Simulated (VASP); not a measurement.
Method: LDA (Ceperley-Alder, Perdew-Zunger), VASP's LDA PAW potentials (set 64) (plane waves; VASP). Each cell was relaxed at this level.

Which of these has an unstable (imaginary) mode at Γ?
A) BaSrO2, P4/mmm (123)
B) TiAl3, Pm-3m (221)
C) GaN, P6_3mc (186)
D) CaF2, Fm-3m (225)

A, BaSrO2, P4/mmm (123). Its optical Γ-point modes are 100i, 22 (×2), 104 (×2), 170, 238 (×2), 300 cm⁻¹.
